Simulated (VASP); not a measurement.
# LiLaO2 (R-3m) in VASP: further runs

One crystal, LiLaO2, is run at these levels: PBE, r2SCAN; tasks: single point, relaxation of cell and atoms.

Everything below comes from runs of VASP 6.6.1. Logs are shortened: lines on timing, memory, paths and dates and some standing lists are left out, and cuts for length are marked.

## 1. The crystal as given

The structure is trigonal, space group R-3m (No. 166). The conventional cell has a = 3.639 Å, b = 3.639 Å, c = 15.338 Å, α = 90.00°, β = 90.00°, γ = 120.00°. Li (site symmetry -3m) has 6 O at 2.49 Å as nearest neighbours. La (site symmetry -3m) has 6 O at 2.43 Å as nearest neighbours. O (site symmetry 3m) has 3 La at 2.43 Å and 3 Li at 2.49 Å as nearest neighbours.

The cell was built by a generator and needn't be a form met in nature.

## 2. Single point, PBE

INCAR

```
SYSTEM = LiLaO2
ALGO = Normal ; EDIFF = 1E-7
ENCUT = 520 ; GGA = PE
ISIF = 2 ; ISMEAR = 0
LASPH = .True. ; LCHARG = .False.
LREAL = .False. ; LWAVE = .False.
NBANDS = 21 ; NELM = 100
PREC = Accurate ; SIGMA = 0.02
```

KPOINTS

```
k-points
0
Gamma
  9 9 9
  0 0 0
```

POSCAR

```
LiLaO2
1.0
    1.8197363868      1.0506252928      5.1127604222
   -1.8197363868      1.0506252928      5.1127604222
    0.0000000000     -2.1012505856      5.1127604222
Li La O
1 1 2
Direct
    1.0000000000      0.0000000000      0.0000000000
    0.5000000000      0.5000000000      0.5000000000
    0.2467073111      0.2467073111      0.2467073111
    0.7532926889      0.7532926889      0.7532926889
```

Potentials or basis: VASP PAW PBE potentials, release 64 (Li_sv, La, O).

The run is started by

```bash
cat potpaw_PBE.64/Li_sv/POTCAR potpaw_PBE.64/La/POTCAR potpaw_PBE.64/O/POTCAR > POTCAR
mpirun -np 1 vasp_std > vasp.out
```

OUTCAR:

```text
SYSTEM = LiLaO2
   EDIFF = 1E-7
   ENCUT = 520
   GGA = PE
   ISIF = 2
   ISMEAR = 0
   LASPH = .True.
   LREAL = .False.
   NELM = 100
   PREC = Accurate

 ion  position               nearest neighbor table
   1  0.000  0.000  0.000-
   2  0.500  0.500  0.500-   3 2.43   3 2.43   4 2.43   4 2.43   3 2.43   4 2.43
   3  0.247  0.247  0.247-   2 2.43   2 2.43   2 2.43
   4  0.753  0.753  0.753-   2 2.43   2 2.43   2 2.43

  LATTYP: Found a trigonal (rhomboedric) cell.
 ALAT       =     5.5277095761
 COS(alpha) =     0.7832512910

  Lattice vectors:

 A1 = (   1.8197363868,   1.0506252928,   5.1127604222)
 A2 = (  -1.8197363868,   1.0506252928,   5.1127604222)
 A3 = (   0.0000000000,  -2.1012505856,   5.1127604222)

Analysis of symmetry for initial positions (statically):
=====================================================================
 Subroutine PRICEL returns:
 Original cell was already a primitive cell.

 Routine SETGRP: Setting up the symmetry group for a
 trigonal (rhombohedral) supercell.

 Subroutine GETGRP returns: Found 12 space group operations
 (whereof 12 operations were pure point group operations)
 out of a pool of 12 trial point group operations.

The static configuration has the point symmetry D_3d.

Analysis of symmetry for dynamics (positions and initial velocities):
=====================================================================
 Subroutine PRICEL returns:
 Original cell was already a primitive cell.

 Routine SETGRP: Setting up the symmetry group for a
 trigonal (rhombohedral) supercell.

 Subroutine GETGRP returns: Found 12 space group operations
 (whereof 12 operations were pure point group operations)
 out of a pool of 12 trial point group operations.

The dynamic configuration has the point symmetry D_3d.

 Subroutine INISYM returns: Found 12 space group operations
 (whereof 12 operations are pure point group operations),
 and found     1 'primitive' translations

----------------------------------------------------------------------------------------

                                     Primitive cell

  volume of cell :      58.6493

  direct lattice vectors                    reciprocal lattice vectors
     1.819736387  1.050625293  5.112760422     0.274765072  0.158635688  0.065196353
    -1.819736387  1.050625293  5.112760422    -0.274765072  0.158635688  0.065196353
     0.000000000 -2.101250586  5.112760422     0.000000000 -0.317271377  0.065196353

  length of vectors
     5.527709576  5.527709576  5.527709576     0.323900743  0.323900743  0.323900743

  position of ions in fractional coordinates (direct lattice)
     0.000000000  0.000000000  0.000000000
     0.500000000  0.500000000  0.500000000
     0.246707311  0.246707311  0.246707311
     0.753292689  0.753292689  0.753292689

  ion indices of the primitive-cell ions
   primitive index   ion index
                 1           1
                 2           2
                 3           3
                 4           4

----------------------------------------------------------------------------------------

 KPOINTS: k-points

Automatic generation of k-mesh.
 Grid dimensions read from file:
 generate k-points for:    9    9    9

 Generating k-lattice:

  Cartesian coordinates                     Fractional coordinates (reciprocal lattice)
     0.030529452  0.017626188  0.007244039     0.111111111  0.000000000  0.000000000
    -0.030529452  0.017626188  0.007244039     0.000000000  0.111111111  0.000000000
     0.000000000 -0.035252375  0.007244039     0.000000000  0.000000000  0.111111111

  Length of vectors
     0.035988971  0.035988971  0.035988971

  Shift w.r.t. Gamma in fractional coordinates (k-lattice)
     0.000000000  0.000000000  0.000000000

 Subroutine IBZKPT returns following result:
 ===========================================

 Found     85 irreducible k-points:

 Following reciprocal coordinates:
            Coordinates               Weight
  0.000000  0.000000  0.000000      1.000000
  0.111111  0.000000  0.000000      6.000000
  0.222222 -0.000000  0.000000      6.000000
  0.333333  0.000000  0.000000      6.000000
  0.444444 -0.000000  0.000000      6.000000
  0.111111  0.111111 -0.000000      6.000000
[... 16 lines left out ...]
 -0.333333  0.333333  0.000000      6.000000
  0.444444  0.444444  0.000000      6.000000
 [... further k-points ...]
   k-points           NKPTS =     85   k-points in BZ     NKDIM =     85   number of bands    NBANDS=     21
   number of dos      NEDOS =    301   number of ions     NIONS =      4
   total plane-waves  NPLWV =  74088
   dimension x,y,z NGX =    42 NGY =   42 NGZ =   42
   dimension x,y,z NGXF=    84 NGYF=   84 NGZF=   84
   ions per type =               1   1   2
   NGX,Y,Z   is equivalent  to a cutoff of  12.63, 12.63, 12.63 a.u.
   NGXF,Y,Z  is equivalent  to a cutoff of  25.26, 25.26, 25.26 a.u.
 SYSTEM =  LiLaO2
   PREC   = accura    normal or accurate (medium, high low for compatibility)
   ISTART =      0    job   : 0-new  1-cont  2-samecut
   ICHARG =      2    charge: 1-file 2-atom 10-const
   ISPIN  =      1    spin polarized calculation?
   LNONCOLLINEAR =      F non collinear calculations
   LSORBIT =      F    spin-orbit coupling
   LASPH  =      T    aspherical Exc in radial PAW
   ENCUT  =  520.0 eV  38.22 Ry    6.18 a.u.  10.28 10.28 10.28*2*pi/ulx,y,z
   NELM   =    100;   NELMIN=  2; NELMDL= -5     # of ELM steps
   EDIFF  = 0.1E-06   stopping-criterion for ELM
   LREAL  =      F    real-space projection
   EDIFFG = 0.1E-05   stopping-criterion for IOM
   NSW    =      0    number of steps for IOM
   IBRION =     -1    ionic relax: 0-MD 1-quasi-New 2-CG
   NFREE  =      0    steps in history (QN), initial steepest desc. (CG)
   ISIF   =      2    stress and relaxation
   ISYM   =      2    0-nonsym 1-usesym 2-fastsym
   POTIM  = 0.5000    time-step for ionic-motion
   TEBEG  =    0.0;   TEEND  =   0.0 temperature during run
   PSTRESS=    0.0 pullay stress
   NELECT =      26.0000    total number of electrons
   NUPDOWN=      -1.0000    fix difference up-down
   EMIN   =  10.00;   EMAX   =-10.00  energy-range for DOS
   EFERMI =   0.00;   METHOD = LEGACY
   ISMEAR =     0;   SIGMA  =   0.02  broadening in eV -4-tet -1-fermi 0-gaus
   EFERMI_NEDOS =   21; number of points for ismear=-14 and -15
   IALGO  =     38    algorithm
   IMIX   =      4    mixing-type and parameters
     AMIX     =   0.40;   BMIX     =  1.00
     AMIX_MAG =   1.60;   BMIX_MAG =  1.00
  volume/ion in A,a.u.               =      14.66        98.95
  Fermi-wavevector in a.u.,A,eV,Ry     =   1.248279  2.358905 21.200599  1.558200
  Thomas-Fermi vector in A             =   2.382373
   LORBIT       =      0    0 simple, 1 ext, 2 COOP (PROOUT), +10 PAW based schemes
   GGA     = PE    functional components
   LHFCALC =     F    Hartree Fock is set to
   AEXX    =    0.0000 exact exchange contribution
   IVDW    =     0    specifies the selected vdW correction
   LEPSILON=     F    determine dielectric tensor
   LRPA    =     F    only Hartree local field effects (RPA)
 non-spin polarized calculation
 Gauss-broadening in eV      SIGMA  =   0.02
  energy-cutoff  :      520.00
  volume of cell :       58.65
 maximum number of plane-waves:      1592
 NGX is ok and might be reduce to    42
   NGX = 21   NGY = 21   NGZ = 21

 number of electron      25.9999998 magnetization

 Free energy of the ion-electron system (eV)
  ---------------------------------------------------
  ext. energy  EPLUGINS =         0.00000000
  ---------------------------------------------------
  free energy    TOTEN  =       -27.33336157 eV

  energy without entropy =      -27.33336157  energy(sigma->0) =      -27.33336157

 E-fermi :   4.3167     XC(G=0):  -9.8373

 val. band max:        4.1786513061   @ k =  -0.4444   0.1111   0.1111
 cond. band min:       8.3252807627   @ k =   0.4444   0.4444   0.0000
 fundamental gap:      4.1466294566
 Fermi energy:         4.3166759990

 k-point     1 :       0.0000    0.0000    0.0000
  band No.  band energies     occupation
      1     -40.4240      2.00000
      2     -25.5572      2.00000
      3     -12.3886      2.00000
      4     -11.2595      2.00000
      5      -8.6618      2.00000
      6      -8.6618      2.00000
[... 13 lines left out ...]
     20      10.1459      0.00000
     21      10.3195      0.00000

 k-point     2 :       0.1111    0.0000    0.0000
  band No.  band energies     occupation
      1     -40.4239      2.00000
      2     -25.5272      2.00000
      3     -12.3168      2.00000
      4     -11.5009      2.00000
      5      -8.7154      2.00000
      6      -8.5375      2.00000
[... 13 lines left out ...]
     20      10.2203      0.00000
     21      10.2366      0.00000

 k-point     3 :       0.2222   -0.0000    0.0000
  band No.  band energies     occupation
      1     -40.4234      2.00000
      2     -25.4498      2.00000
      3     -12.1945      2.00000
      4     -11.9398      2.00000
      5      -8.8466      2.00000
      6      -8.5270      2.00000
[... 13 lines left out ...]
     20      10.1669      0.00000
     21      10.2171      0.00000
[... 457 lines left out ...]
 k-point    23 :      -0.3333    0.3333    0.0000
  band No.  band energies     occupation
      1     -40.4223      2.00000
      2     -25.2544      2.00000
      3     -12.3973      2.00000
      4     -12.3972      2.00000
      5      -9.2835      2.00000
      6      -8.3764      2.00000
[... 13 lines left out ...]
     20       9.9524      0.00000
     21      10.4997      0.00000

 k-point    24 :       0.4444    0.4444    0.0000
  band No.  band energies     occupation
      1     -40.4226      2.00000
      2     -25.2971      2.00000
      3     -12.9347      2.00000
      4     -11.4426      2.00000
      5      -9.3909      2.00000
      6      -9.0845      2.00000
[... 13 lines left out ...]
     20      10.1842      0.00000
     21      10.2105      0.00000

 [... further k-points ...]

------------------------ aborting loop because EDIFF is reached ----------------------------------------

  FORCE on cell =-STRESS in cart. coord.  units (eV):
  Direction    XX          YY          ZZ          XY          YZ          ZX
  --------------------------------------------------------------------------------------
  -------------------------------------------------------------------------------------
  Total       -0.1013278     -0.1013278     -0.0838070      0.0000000      0.0000000      0.0000000
  in kB       -2.7680642     -2.7680642     -2.2894337      0.0000000      0.0000000      0.0000000
  external PRESSURE =      -2.6085207 kB  Pullay stress =       0.0000000 kB

 VOLUME and BASIS-vectors are now :
 -----------------------------------------------------------------------------
  energy-cutoff  :      520.00
  volume of cell :       58.65
      direct lattice vectors                 reciprocal lattice vectors
     1.819736387  1.050625293  5.112760422     0.274765072  0.158635688  0.065196353
    -1.819736387  1.050625293  5.112760422    -0.274765072  0.158635688  0.065196353
     0.000000000 -2.101250586  5.112760422     0.000000000 -0.317271377  0.065196353

 POSITION                                       TOTAL-FORCE (eV/Angst)
 -----------------------------------------------------------------------------------
      0.00000      0.00000      0.00000         0.000000     -0.000000     -0.000000
      0.00000      0.00000      7.66914        -0.000000      0.000000     -0.000000
      0.00000      0.00000      3.78407         0.000000     -0.000000     -0.014825
      0.00000      0.00000     11.55422         0.000000     -0.000000      0.014825
 -----------------------------------------------------------------------------------
    total drift:                                0.000000     -0.000000      0.000000

  FREE ENERGIE OF THE ION-ELECTRON SYSTEM (eV)
  ---------------------------------------------------
  free  energy   TOTEN  =       -27.3333615717 eV

  energy  without entropy=      -27.3333615717  energy(sigma->0) =      -27.33336157
```

Run time: 2.7 min. Hardware: 1 thread of Intel Xeon 6975P-C (Granite Rapids), shared host; peak memory 0.34 GiB.

What came out:

```
Free energy            : -27.3334 eV
Largest force          : 0.015 eV/Å
Band gap on the k mesh : 4.15 eV, indirect (least direct gap 4.42 eV)
```

Forces in eV/Å, atoms in the order of the input:
```
Li   0.000  0.000  0.000
La   0.000  0.000  0.000
O    0.000  0.000 -0.015
O    0.000  0.000  0.015
```

Caveat: the cutoff is under 1.25 times the usual one of these potentials, so pressure, stress and relaxed cells hold a basis-set (Pulay) error; spin-orbit coupling is left out, which moves the levels of the heavy elements; an odd mesh through Γ misses points on the zone boundary, where band edges often lie.

(Continued in part 2 of 2.)
